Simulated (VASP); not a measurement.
Output of a VASP run:

**OSZICAR**
```
       N       E                     dE             d eps       ncg     rms          rms(c)
DAV:   1     0.326202890523E+03    0.32620E+03   -0.21286E+04  2112   0.169E+03
DAV:   2    -0.312121338075E+02   -0.35742E+03   -0.35113E+03  2370   0.475E+02
DAV:   3    -0.467195622165E+02   -0.15507E+02   -0.15329E+02  2836   0.863E+01
DAV:   4    -0.469378618009E+02   -0.21830E+00   -0.21776E+00  2400   0.971E+00
DAV:   5    -0.469421479562E+02   -0.42862E-02   -0.42822E-02  2666   0.119E+00    0.428E+01
DAV:   6    -0.409452947700E+02    0.59969E+01   -0.58495E+01  2380   0.434E+01    0.739E+00
DAV:   7    -0.402550633303E+02    0.69023E+00   -0.66507E+00  2368   0.146E+01    0.749E+00
DAV:   8    -0.401915564831E+02    0.63507E-01   -0.42289E-01  2510   0.470E+00    0.431E-01
DAV:   9    -0.401919218208E+02   -0.36534E-03   -0.11445E-02  2544   0.779E-01    0.254E-01
DAV:  10    -0.401919602412E+02   -0.38420E-04   -0.26581E-03  2940   0.442E-01    0.846E-02
DAV:  11    -0.401918862955E+02    0.73946E-04   -0.10433E-03  2468   0.164E-01    0.347E-02
DAV:  12    -0.401918673978E+02    0.18898E-04   -0.89278E-05  2078   0.418E-02    0.694E-03
DAV:  13    -0.401918676468E+02   -0.24903E-06   -0.67679E-06  2290   0.158E-02
   1 F= -.40191868E+02 E0= -.40191625E+02  d E =-.401919E+02
       N       E                     dE             d eps       ncg     rms          rms(c)
DAV:   1    -0.401932221001E+02   -0.13547E-02   -0.40640E-02  2134   0.195E+00    0.396E-01
DAV:   2    -0.401921577138E+02    0.10644E-02   -0.77344E-03  2340   0.622E-01    0.116E-01
DAV:   3    -0.401919011463E+02    0.25657E-03   -0.11343E-03  2550   0.172E-01    0.546E-02
DAV:   4    -0.401918490740E+02    0.52072E-04   -0.21149E-04  2390   0.122E-01    0.212E-02
DAV:   5    -0.401918478424E+02    0.12315E-05   -0.66732E-06  2138   0.197E-02    0.623E-03
DAV:   6    -0.401918466156E+02    0.12268E-05   -0.15148E-06  1464   0.885E-03    0.207E-03
DAV:   7    -0.401918464718E+02    0.14387E-06   -0.28106E-07  1146   0.406E-03
   2 F= -.40191846E+02 E0= -.40191588E+02  d E =0.211750E-04
       N       E                     dE             d eps       ncg     rms          rms(c)
DAV:   1    -0.401923202330E+02   -0.47362E-03   -0.12263E-02  2146   0.107E+00    0.218E-01
DAV:   2    -0.401919931984E+02    0.32703E-03   -0.22882E-03  2310   0.339E-01    0.632E-02
DAV:   3    -0.401919212416E+02    0.71957E-04   -0.33366E-04  2550   0.934E-02    0.300E-02
DAV:   4    -0.401919076120E+02    0.13630E-04   -0.63796E-05  2390   0.672E-02    0.119E-02
DAV:   5    -0.401919092949E+02   -0.16829E-05   -0.18779E-06  1736   0.109E-02    0.334E-03
DAV:   6    -0.401919097393E+02   -0.44444E-06   -0.40482E-07  1164   0.499E-03
   3 F= -.40191910E+02 E0= -.40191659E+02  d E =-.420925E-04
```

### OUTCAR
```
------------------------ aborting loop because EDIFF is reached ----------------------------------------
  FORCE on cell =-STRESS in cart. coord.  units (eV):
  Direction    XX          YY          ZZ          XY          YZ          ZX
  --------------------------------------------------------------------------------------
  Total       -0.0333008     -0.0333008     -0.0016324      0.0000000      0.0000000      0.0000000
  in kB       -1.2678288     -1.2678290     -0.0621488      0.0000000      0.0000000      0.0000000
  external PRESSURE =      -0.8659355 kB  Pullay stress =       0.0000000 kB
  volume of cell :       42.08
      direct lattice vectors                 reciprocal lattice vectors
     2.914058260  0.000000000  0.000000000     0.343164038  0.198125834 -0.000000000
    -1.457029130  2.523648680 -0.000000000     0.000000000  0.396251668 -0.000000000
     0.000000000  0.000000000  5.722395114     0.000000000  0.000000000  0.174752002
 POSITION                                       TOTAL-FORCE (eV/Angst)
 -----------------------------------------------------------------------------------
     -0.00000      0.00000      0.00000        -0.000000      0.000000     -0.000000
     -0.00000      0.00000      2.86120        -0.000000      0.000000     -0.000000
     -0.00000      1.68243      1.43060        -0.000000      0.000000     -0.000000
      1.45703      0.84122      4.29180         0.000000     -0.000000      0.000000
 -----------------------------------------------------------------------------------
    total drift:                                0.000000     -0.000000     -0.000000
  FREE ENERGIE OF THE ION-ELECTRON SYSTEM (eV)
  ---------------------------------------------------
  free  energy   TOTEN  =       -40.1919097393 eV

  energy  without entropy=      -40.1911587888  energy(sigma->0) =      -40.19165942

 reached required accuracy - stopping structural energy minimisation
```
(Selected blocks of OUTCAR.)

### POSCAR
```
MoC
1
    2.9141615164    -0.0000000000     0.0000000000
   -1.4570807582     2.5237381028    -0.0000000000
   -0.0000000000     0.0000000000     5.7185875985
Mo C
2 2
Direct
  0.0000000000   0.0000000000   0.0000000000
  0.0000000000   0.0000000000   0.5000000000
  0.3333330000   0.6666670000   0.2500000000
  0.6666670000   0.3333330000   0.7500000000
```

Task: Reconstruct the remaining input files.

Result: This is not unique; one that fits is the input of the run itself, PBE GGA, plane waves, VASP's PBE PAW potentials (set 64).

INCAR:
```
! general
SYSTEM =MoC
PREC   =Accurate
ENCUT  =520   ! plane-wave cut-off (eV)
LREAL  =.FALSE.   ! projection in real space or not
LASPH  =.TRUE.

! electronic loop
EDIFF  =1E-6
NELM   =100   ! most electronic steps
ALGO   =Normal   ! blocked Davidson
LMAXMIX=4   ! l cut-off of mixed one-centre charges

! smearing
ISMEAR =1   ! Methfessel-Paxton
SIGMA  =0.1   ! width (eV)

! functional
GGA    =PE

! ions
IBRION =2
NSW    =60   ! most ionic steps
ISIF   =3
EDIFFG =-0.02

! output
LWAVE  =.FALSE.
LCHARG =.FALSE.
```

KPOINTS:
```
Automatic mesh
0
Gamma
11 11 5
0 0 0
```

POTCAR, in this order: Mo_sv C (PBE.64 set). Program: vasp_std.

The structure was generated: MoC was put into the NiAs type type (P6_3/mmc), which need not be its known phase. This run relaxes it. Symmetry was kept, so distortions that lower it aren't found. The start is the result of an earlier pass.
